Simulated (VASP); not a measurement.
# Al2Ni (P6/mmm) in VASP: further runs

The runs below take Al2Ni through single point, relaxation of cell and atoms, with PBE.

Everything below comes from runs of VASP 6.6.1. Logs are shortened: lines on timing, memory, paths and dates and some standing lists are left out, and cuts for length are marked.

## (1) The crystal as given

It takes space group P6/mmm (No. 191, hexagonal). The conventional cell has a = 4.314 Å, b = 4.314 Å, c = 2.622 Å, α = 90.00°, β = 90.00°, γ = 120.00°. Around Al (site symmetry -6m2) lie 5 Al at 2.49 to 2.62 Å and 6 Ni at 2.81 Å. Ni (site symmetry 6/mmm) is surrounded by 2 Ni at 2.62 Å and 12 Al at 2.81 Å.

The cell was built by a generator and needn't be a form met in nature.

## (2) Single point, PBE

The input, INCAR:

```
PREC     = Accurate       # precision mode
ENCUT    = 520            # plane-wave cutoff, eV
EDIFF    = 1E-7           # SCF threshold, eV
ISMEAR   = 0              # smearing method
SIGMA    = 0.1            # smearing width, eV
LREAL    = False          # projectors in reciprocal space
LASPH    = True           # aspherical terms in the spheres
NELM     = 100            # most SCF steps
ALGO     = Normal         # electronic algorithm
ISIF     = 2              # what is computed and relaxed
LWAVE    = False          # write WAVECAR
LCHARG   = True           # write CHGCAR
GGA      = PE             # functional
LELF     = True           # ELF
LVHAR    = True         
NBANDS   = 15             # bands
```

The input, KPOINTS:

```
Automatic mesh
0
Gamma
  6 6 6
```

The input, POSCAR:

```
Al2Ni
1.0
    4.3136078937      0.0000000001      0.0000000000
   -2.1568039469      3.7356940178      0.0000000000
    0.0000000000      0.0000000000      2.6219377917
Al Ni
2 1
Direct
    0.3333333333      0.6666666667      0.5000000000
    0.6666666667      0.3333333333      0.5000000000
    0.0000000000      0.0000000000      0.0000000000
```

Potentials or basis: VASP PAW PBE potentials, release 64 (Al, Ni).

On the command line:

```bash
$ cat potpaw_PBE.64/Al/POTCAR potpaw_PBE.64/Ni/POTCAR > POTCAR
$ mpirun -np 1 vasp_std > vasp.out
```

OUTCAR:

```text
PREC = Accurate
   ENCUT = 520
   EDIFF = 1E-7
   ISMEAR = 0
   LREAL = False
   LASPH = True
   NELM = 100
   ISIF = 2
   GGA = PE

 ion  position               nearest neighbor table
   1  0.333  0.667  0.500-   2 2.49   2 2.49   2 2.49   3 2.81   3 2.81   3 2.81   3 2.81   3 2.81
                             3 2.81
   2  0.667  0.333  0.500-   1 2.49   1 2.49   1 2.49   3 2.81   3 2.81   3 2.81   3 2.81   3 2.81
                             3 2.81
   3  0.000  0.000  0.000-   1 2.81   2 2.81   1 2.81   2 2.81   1 2.81   1 2.81   2 2.81   2 2.81
                             2 2.81   2 2.81   1 2.81   1 2.81

  LATTYP: Found a hexagonal cell.
 ALAT       =     4.3136078937
 C/A-ratio  =     0.6078294218

  Lattice vectors:

 A1 = (   4.3136078937,   0.0000000001,   0.0000000000)
 A2 = (  -2.1568039469,   3.7356940178,   0.0000000000)
 A3 = (   0.0000000000,   0.0000000000,   2.6219377917)

Analysis of symmetry for initial positions (statically):
=====================================================================
 Subroutine PRICEL returns:
 Original cell was already a primitive cell.

 Routine SETGRP: Setting up the symmetry group for a
 hexagonal supercell.

 Subroutine GETGRP returns: Found 24 space group operations
 (whereof 24 operations were pure point group operations)
 out of a pool of 24 trial point group operations.

The static configuration has the point symmetry D_6h.

Analysis of symmetry for dynamics (positions and initial velocities):
=====================================================================
 Subroutine PRICEL returns:
 Original cell was already a primitive cell.

 Routine SETGRP: Setting up the symmetry group for a
 hexagonal supercell.

 Subroutine GETGRP returns: Found 24 space group operations
 (whereof 24 operations were pure point group operations)
 out of a pool of 24 trial point group operations.

The dynamic configuration has the point symmetry D_6h.

 Subroutine INISYM returns: Found 24 space group operations
 (whereof 24 operations are pure point group operations),
 and found     1 'primitive' translations

----------------------------------------------------------------------------------------

                                     Primitive cell

  volume of cell :      42.2507

  direct lattice vectors                    reciprocal lattice vectors
     4.313607894  0.000000000  0.000000000     0.231824502  0.133843938  0.000000000
[... 94 lines left out ...]
   ISIF   =      2    stress and relaxation
   ISYM   =      2    0-nonsym 1-usesym 2-fastsym
   POTIM  = 0.5000    time-step for ionic-motion
   TEBEG  =    0.0;   TEEND  =   0.0 temperature during run
   PSTRESS=    0.0 pullay stress
   NELECT =      16.0000    total number of electrons
   NUPDOWN=      -1.0000    fix difference up-down
   EMIN   =  10.00;   EMAX   =-10.00  energy-range for DOS
   EFERMI =   0.00;   METHOD = LEGACY
   ISMEAR =     0;   SIGMA  =   0.10  broadening in eV -4-tet -1-fermi 0-gaus
   EFERMI_NEDOS =   21; number of points for ismear=-14 and -15
   IALGO  =     38    algorithm
   IMIX   =      4    mixing-type and parameters
     AMIX     =   0.40;   BMIX     =  1.00
     AMIX_MAG =   1.60;   BMIX_MAG =  1.00
  volume/ion in A,a.u.               =      14.08        95.04
  Fermi-wavevector in a.u.,A,eV,Ry     =   1.184414  2.238217 19.086736  1.402836
  Thomas-Fermi vector in A             =   2.320628
   LORBIT       =      0    0 simple, 1 ext, 2 COOP (PROOUT), +10 PAW based schemes
   GGA     = PE    functional components
   LHFCALC =     F    Hartree Fock is set to
   AEXX    =    0.0000 exact exchange contribution
   IVDW    =     0    specifies the selected vdW correction
   LEPSILON=     F    determine dielectric tensor
   LRPA    =     F    only Hartree local field effects (RPA)
 non-spin polarized calculation
 Gauss-broadening in eV      SIGMA  =   0.10
  energy-cutoff  :      520.00
  volume of cell :       42.25
 maximum number of plane-waves:      1152
   NGX = 17   NGY = 17   NGZ =  9

 number of electron      15.9999987 magnetization

 Free energy of the ion-electron system (eV)
  ---------------------------------------------------
  ext. energy  EPLUGINS =         0.00000000
  ---------------------------------------------------
  free energy    TOTEN  =       -13.00574184 eV

  energy without entropy =      -12.99530051  energy(sigma->0) =      -13.00052118

 E-fermi :   8.9484     XC(G=0): -11.1245

 val. band max:        8.9107167039   @ k =   0.3333   0.0000   0.3333
 cond. band min:       8.9916161168   @ k =   0.3333   0.0000   0.5000
 fundamental gap:      0.0808994129
 Fermi energy:         8.9484341393

 k-point     1 :       0.0000    0.0000    0.0000
  band No.  band energies     occupation
      1      -2.3034      2.00000
      2       5.1656      2.00000
      3       5.1656      2.00000
      4       5.9172      2.00000
      5       7.6062      2.00000
      6       7.6062      2.00000
      7       8.1980      2.00000
      8       8.4523      2.00000
      9       8.4523      2.00000
     10       9.3950      0.00000
     11       9.3950      0.00000
     12      12.2010      0.00000
     13      17.9637      0.00000
     14      18.6118      0.00000
[... 401 lines left out ...]
      2       4.0307      2.00000
      3       5.7724      2.00000
      4       5.8543      2.00000
      5       6.1645      2.00000
      6       6.9830      2.00000
      7       7.7564      2.00000
      8       8.9916      0.54141
      9       9.3197      0.00000
     10      10.9596      0.00000
     11      11.4968      0.00000
     12      12.0653      0.00000
     13      12.8434      0.00000
     14      17.2067      0.00000
     15      18.4049      0.00000

 [... further k-points ...]
[... 5 lines left out ...]
  --------------------------------------------------------------------------------------
  -------------------------------------------------------------------------------------
  Total        0.0301396      0.0301396      0.0940110      0.0000000      0.0000000     -0.0000000
  in kB        1.1429147      1.1429147      3.5649624      0.0000000      0.0000000     -0.0000000
  external PRESSURE =       1.9502640 kB  Pullay stress =       0.0000000 kB

 VOLUME and BASIS-vectors are now :
 -----------------------------------------------------------------------------
  energy-cutoff  :      520.00
  volume of cell :       42.25
      direct lattice vectors                 reciprocal lattice vectors
     4.313607894  0.000000000  0.000000000     0.231824502  0.133843938  0.000000000
    -2.156803947  3.735694018  0.000000000    -0.000000000  0.267687877  0.000000000
     0.000000000  0.000000000  2.621937792     0.000000000  0.000000000  0.381397302

 POSITION                                       TOTAL-FORCE (eV/Angst)
 -----------------------------------------------------------------------------------
     -0.00000      2.49046      1.31097         0.000000      0.000000      0.000000
      2.15680      1.24523      1.31097        -0.000000     -0.000000      0.000000
      0.00000      0.00000      0.00000         0.000000      0.000000      0.000000
 -----------------------------------------------------------------------------------
    total drift:                                0.000000     -0.000000      0.000000

  FREE ENERGIE OF THE ION-ELECTRON SYSTEM (eV)
  ---------------------------------------------------
  free  energy   TOTEN  =       -13.0057418410 eV

  energy  without entropy=      -12.9953005093  energy(sigma->0) =      -13.00052118
```

OSZICAR:

```text
N       E                     dE             d eps       ncg     rms          rms(c)
DAV:   1     0.483814510167E+02    0.48381E+02   -0.65814E+03   840   0.105E+03
DAV:   2    -0.127527453086E+02   -0.61134E+02   -0.54371E+02   910   0.186E+02
DAV:   3    -0.148944863629E+02   -0.21417E+01   -0.20795E+01  1127   0.402E+01
DAV:   4    -0.149310819243E+02   -0.36596E-01   -0.36584E-01  1024   0.465E+00
DAV:   5    -0.149322817919E+02   -0.11999E-02   -0.11998E-02  1136   0.959E-01    0.148E+01
DAV:   6    -0.232859545058E+02   -0.83537E+01   -0.43453E+01   917   0.148E+02    0.304E+01
DAV:   7    -0.137180365799E+02    0.95679E+01   -0.15644E+01  1015   0.819E+01    0.695E+00
DAV:   8    -0.130164481695E+02    0.70159E+00   -0.22069E+00  1106   0.266E+01    0.101E+00
DAV:   9    -0.130076150156E+02    0.88332E-02   -0.15143E-01  1052   0.364E+00    0.493E-01
DAV:  10    -0.130058886267E+02    0.17264E-02   -0.71418E-03  1181   0.137E+00    0.236E-01
DAV:  11    -0.130059081651E+02   -0.19538E-04   -0.47347E-04  1279   0.335E-01    0.138E-01
DAV:  12    -0.130057477372E+02    0.16043E-03   -0.29459E-04   987   0.337E-01    0.282E-02
DAV:  13    -0.130057418638E+02    0.58735E-05   -0.17512E-05  1363   0.506E-02    0.333E-03
DAV:  14    -0.130057418705E+02   -0.67723E-08   -0.10931E-06  1294   0.146E-02    0.282E-03
DAV:  15    -0.130057418410E+02    0.29546E-07   -0.79736E-08   560   0.489E-03
   1 F= -.13005742E+02 E0= -.13000521E+02  d E =-.104413E-01
```

Run time: 19 s. Hardware: 1 thread of Intel Xeon Platinum 8259CL at 2.50GHz (Skylake/Cascade Lake), shared host; peak memory 0.15 GiB.

What came out:

```yaml
Free_energy: -13.0057 eV
Pressure: 0.2 GPa
Band_gap_on_the_k_mesh: none (metal or under the smearing width)
```

Stress tensor (GPa, compression positive):
```
0.11 0.00 0.00
0.00 0.11 0.00
0.00 0.00 0.36
```

Caveat: the k mesh is coarse (spacing up to 0.40 Å⁻¹), so the values aren't converged. Spin polarisation is off, so any magnetic state and its effect on volume and gap are missing.

## (3) Relaxation of cell and atoms, PBE

This run uses another cell than the first one, of 12.28 Å³/atom, 0.872 times its volume.

The input, INCAR:

```
SYSTEM = Al2Ni
  PREC = Accurate
  ENCUT = 600
  EDIFF = 1E-7
  ISMEAR = 0
  SIGMA = 0.1
  LREAL = .FALSE.
  LASPH = .TRUE.
  NELM = 100
  ALGO = Normal
  ISIF = 3
  LWAVE = .FALSE.
  LCHARG = .FALSE.
  GGA = PE
  IBRION = 2
  NSW = 90
  EDIFFG = -0.04
```

The input, KPOINTS:

```
Automatic mesh
0
G
  6 6 6
  0 0 0
```

The input, POSCAR:

```
Al2Ni
1.0
    3.9252206602      0.0000000000      0.0000000000
   -1.9626103302      3.3993408073      0.0000000000
    0.0000000000      0.0000000000      2.7608596909
Al Ni
2 1
Direct
    0.3333333333      0.6666666667      0.5000000000
    0.6666666667      0.3333333333      0.5000000000
    0.0000000000      0.0000000000      0.0000000000
```

Potentials or basis: VASP PAW PBE potentials, release 64 (Al, Ni).

On the command line:

```bash
$ cat potpaw_PBE.64/Al/POTCAR potpaw_PBE.64/Ni/POTCAR > POTCAR
$ mpirun -np 1 vasp_std > vasp.out
```

It took 76 s on 1 thread of Intel Xeon Platinum 8259CL at 2.50GHz (Skylake/Cascade Lake), shared host; peak memory 0.17 GiB.

It converged, with:

```
Free energy                            : -13.0047 eV
Relaxed volume                         : 14.07 Å³/atom
Relaxed cell                           : a = 4.306 Å, b = 4.306 Å, c = 2.629 Å, α = 90.00°, β = 90.00°, γ = 120.00°
Space group after relaxing (to 0.05 Å) : P6/mmm (No. 191)
Energy gained by relaxing              : 256.0 meV/atom
Ionic steps                            : 7
Pressure after relaxing                : 0.3 GPa
Band gap on the k mesh                 : none (metal or under the smearing width)
```

Stress tensor (GPa, compression positive):
```
 0.45  0.00  0.00
 0.00  0.45  0.00
 0.00  0.00 -0.03
```

The path:
```csv
step,energy change (eV),largest force (eV/Å),pressure (GPa),volume (Å³)
1,0.0000,0.0000,25.15,36.84
2,-0.5882,0.0000,-9.61,47.75
3,-0.7237,0.0000,-2.64,43.58
4,-0.7238,0.0000,-2.95,43.72
5,-0.7659,0.0000,-0.43,42.52
6,-0.7681,0.0000,0.35,42.19
7,-0.7681,0.0000,0.29,42.22
```

Final structure:
```cif
data_structure
_symmetry_space_group_name_H-M 'P 1'
_symmetry_Int_Tables_number 1
_cell_length_a 4.3065
_cell_length_b 4.3065
_cell_length_c 2.6285
_cell_angle_alpha 90.000
_cell_angle_beta 90.000
_cell_angle_gamma 120.000
_cell_volume 42.22
loop_
_atom_site_label
_atom_site_type_symbol
_atom_site_fract_x
_atom_site_fract_y
_atom_site_fract_z
_atom_site_occupancy
Al1 Al 0.33333 0.66667 0.50000 1
Al2 Al 0.66667 0.33333 0.50000 1
Ni1 Ni 0.00000 0.00000 0.00000 1
```

Levels at points of the mesh, in eV from the Fermi level:
```tsv
k point	band 6	band 7	band 8	band 9	band 10	band 11
(0.00, 0.00, 0.00)	-1.36	-0.70	-0.48	-0.48	0.45	0.45
(0.50, 0.00, 0.00)	-2.24	-1.40	-1.37	-0.09	6.06	6.55
(0.00, 0.00, 0.50)	-2.23	-0.41	1.85	1.85	2.43	5.34
(0.50, 0.00, 0.50)	-1.88	-1.81	-0.37	0.12	2.03	2.10
```

Caveat: the k mesh is coarse (spacing up to 0.38 Å⁻¹), so the values aren't converged. Spin polarisation is off, so any magnetic state and its effect on volume and gap are missing.

## (4) Single point, PBE

The input, INCAR:

```
ALGO     = Normal         # electronic algorithm
EDIFF    = 1E-6           # SCF threshold, eV
ENCUT    = 520            # plane-wave cutoff, eV
GGA      = PE             # functional
ISIF     = 2              # what is computed and relaxed
ISMEAR   = 0              # smearing method
LASPH    = True           # aspherical terms in the spheres
LCHARG   = True           # write CHGCAR
LELF     = True           # ELF
LREAL    = False          # projectors in reciprocal space
LVHAR    = True         
LWAVE    = False          # write WAVECAR
NBANDS   = 15             # bands
NELM     = 100            # most SCF steps
PREC     = Accurate       # precision mode
SIGMA    = 0.1            # smearing width, eV
```

The input, KPOINTS:

```
k-points
0
Gamma
  12 12 18
```

The input, POSCAR:

```
Al2Ni
1.0
    4.3094221902      0.0000000000      0.0000000000
   -2.1547110951      3.7320690924      0.0000000000
    0.0000000000      0.0000000000      2.6296363729
Al Ni
2 1
Direct
    0.3333333333      0.6666666667      0.5000000000
    0.6666666667      0.3333333333      0.5000000000
    0.0000000000      0.0000000000      0.0000000000
```

On the command line:

```bash
$ cat potpaw_PBE.64/Al/POTCAR potpaw_PBE.64/Ni/POTCAR > POTCAR
$ mpirun -np 1 vasp_std > vasp.out
```

Wall time 93 s (1 thread of Intel Xeon Platinum 8259CL at 2.50GHz (Skylake/Cascade Lake), shared host); peak memory 0.24 GiB.

Results (log left out):

- Free energy: -13.0129 eV
- Pressure: 0.1 GPa
- Band gap on the k mesh: none (metal or under the smearing width)

Stress tensor (GPa, compression positive):
```
0.06 0.00 0.00
0.00 0.06 0.00
0.00 0.00 0.24
```

Levels at points of the mesh, in eV from the Fermi level:
```
           k point  band 5  band 6  band 7  band 8  band 9  band 10  band 11  band 12
(0.00, 0.00, 0.00)   -1.36   -1.36   -0.74   -0.50   -0.50     0.43     0.43     3.26
(0.50, 0.00, 0.00)   -2.38   -2.25   -1.40   -1.37   -0.10     6.03     6.51     6.98
(0.00, 0.00, 0.50)   -2.24   -2.24   -0.40    1.82    1.82     2.40     5.31     5.31
(0.50, 0.00, 0.50)   -3.27   -1.88   -1.81   -0.38    0.11     2.00     2.08     2.60
```

## (5) Relaxation of cell and atoms, PBE

The input, INCAR:

```
PREC = Accurate ; ENCUT = 600
EDIFF = 1E-6 ; ISMEAR = 0
SIGMA = 0.1 ; LREAL = F
LASPH = T ; NELM = 100
ALGO = Normal ; ISIF = 3
LWAVE = F ; LCHARG = F
GGA = PE ; IBRION = 2
NSW = 100 ; EDIFFG = -0.01
```

The input, KPOINTS:

```
Automatic mesh
0
Gamma
  12 12 18
```

The input, POSCAR:

```
Al2Ni
1.0
    4.3136078937      0.0000000000      0.0000000000
   -2.1568039468      3.7356940179      0.0000000000
    0.0000000000      0.0000000000      2.6219377917
Al Ni
2 1
Direct
    0.3333333333      0.6666666667      0.5000000000
    0.6666666667      0.3333333333      0.5000000000
    0.0000000000      0.0000000000      0.0000000000
```

On the command line:

```bash
$ cat potpaw_PBE.64/Al/POTCAR potpaw_PBE.64/Ni/POTCAR > POTCAR
$ mpirun -np 1 vasp_std > vasp.out
```

It took 2.7 min on 1 thread of Intel Xeon Platinum 8259CL at 2.50GHz (Skylake/Cascade Lake), shared host; peak memory 0.28 GiB.

The run converged. Its results:

- Free energy: -13.0129 eV
- Relaxed volume: 14.11 Å³/atom
- Relaxed cell: a = 4.309 Å, b = 4.309 Å, c = 2.632 Å, α = 90.00°, β = 90.00°, γ = 120.00°
- Space group after relaxing (to 0.05 Å): P6/mmm (No. 191)
- Energy gained by relaxing: 0.2 meV/atom
- Ionic steps: 3
- Pressure after relaxing: 0.0 GPa
- Band gap on the k mesh: none (metal or under the smearing width)

Step by step:
| step | energy change (eV) | largest force (eV/Å) | pressure (GPa) | volume (Å³) |
| --- | --- | --- | --- | --- |
| 1 | 0.0000 | 0.0000 | 0.12 | 42.25 |
| 2 | -0.0005 | 0.0000 | 0.08 | 42.31 |
| 3 | -0.0005 | 0.0000 | 0.01 | 42.32 |

Final structure:
```
Al Ni
1.0
     4.30905    0.00000    0.00000
    -2.15452    3.73175    0.00000
     0.00000    0.00000    2.63201
Al Ni
2 1
Direct
  0.33333 0.66667 0.50000
  0.66667 0.33333 0.50000
  0.00000 0.00000 0.00000
```

Levels at points of the mesh, in eV from the Fermi level:
```tsv
k point	band 6	band 7	band 8	band 9	band 10	band 11
(0.00, 0.00, 0.00)	-1.36	-0.73	-0.50	-0.50	0.44	0.44
(0.50, 0.00, 0.00)	-2.25	-1.41	-1.37	-0.10	6.04	6.52
(0.00, 0.00, 0.50)	-2.23	-0.41	1.81	1.81	2.41	5.31
(0.50, 0.00, 0.50)	-1.88	-1.81	-0.38	0.11	2.00	2.08
```

Spin polarisation is off, so any magnetic state and its effect on volume and gap are missing.

## (6) Overview

| task | cell | k mesh | cutoff (eV) | mesh quality | gap on the mesh (eV) | pressure (GPa) | relaxed volume (Å³/atom) |
| --- | --- | --- | --- | --- | --- | --- | --- |
| single point | P6/mmm, 14.08 Å³/atom | 6 × 6 × 6 | 520 | coarse | none | 0.2 | - |
| relaxation of cell and atoms | relaxed | 6 × 6 × 6 | 600 | coarse | none | 0.3 | 14.07 |
| single point | P6/mmm, 14.1 Å³/atom | 12 × 12 × 18 | 520 | not flagged | none | 0.1 | - |
| relaxation of cell and atoms | relaxed | 12 × 12 × 18 | 600 | not flagged | none | 0.0 | 14.11 |

Alike in all rows: level PBE; potentials or basis VASP PAW PBE potentials, release 64 (Al, Ni); no spin polarisation; smearing gaussian 0.1 eV.

Caveats: some runs use coarse meshes.

Absolute energies hang on the potentials; compare differences alone.
